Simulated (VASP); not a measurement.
Set up this calculation in VASP 6.6.1, as the native input.

```yaml
Task: single point
Functional: PBE
Potentials_or_basis: VASP PAW PBE potentials, release 64 (Rb_sv, Sc_sv, S)
Cutoff: 520 eV
k_mesh: 4 × 4 × 1
Occupations: methfessel-paxton, width 0.15 eV
Spin: no spin polarisation
Dipole_correction: no
Further_INCAR_settings: ALGO = Normal; EDIFF = 1e-06; NBANDS = 24
```

The structure of RbScS2 lies in POSCAR:

```
RbScS2
1.0
    3.9273450000      0.0000000000      0.0000000000
    2.0370620000      3.4537280000      0.0000000000
    0.0000000000      0.0000000000     18.8711230000
Rb Sc S
1 1 2
Direct
    0.8798262313      0.9714838574      0.0719156989
    0.2636315818      0.3895167772      0.2829654070
   -0.0215762048      0.0180697496      0.3492338002
    0.6826186133      0.5747238926      0.1898328997
```

The cell was built by a generator and needn't be a form met in nature.

These files were run (other wordings do the same):

INCAR

```
SYSTEM = RbScS2
  PREC = Accurate
  ENCUT = 520
  EDIFF = 1E-6
  ISMEAR = 1
  SIGMA = 0.15
  LREAL = .False.
  LASPH = .True.
  NELM = 100
  ALGO = Normal
  ISIF = 2
  LWAVE = .False.
  LCHARG = .False.
  GGA = PE
  NBANDS = 24
```

KPOINTS

```
regular mesh
0
Gamma
  4 4 1
  0 0 0
```

Potentials or basis: VASP PAW PBE potentials, release 64 (Rb_sv, Sc_sv, S).

The run is started by

```console
$ cat potpaw_PBE.64/Rb_sv/POTCAR potpaw_PBE.64/Sc_sv/POTCAR potpaw_PBE.64/S/POTCAR > POTCAR
$ mpirun -np 1 vasp_std > vasp.out
```

It gave:

| Quantity | Value |
| --- | --- |
| Largest force | 0.806 eV/Å |
| Band gap on the k mesh | 0.07 eV, direct |

Caveat: the k mesh is coarse (spacing up to 0.46 Å⁻¹), so the values aren't converged.

It took 2.3 min on 1 thread of Intel(R) Xeon(R) Platinum 8488C (Sapphire Rapids), with other jobs on the host, peak memory 0.37 GiB.
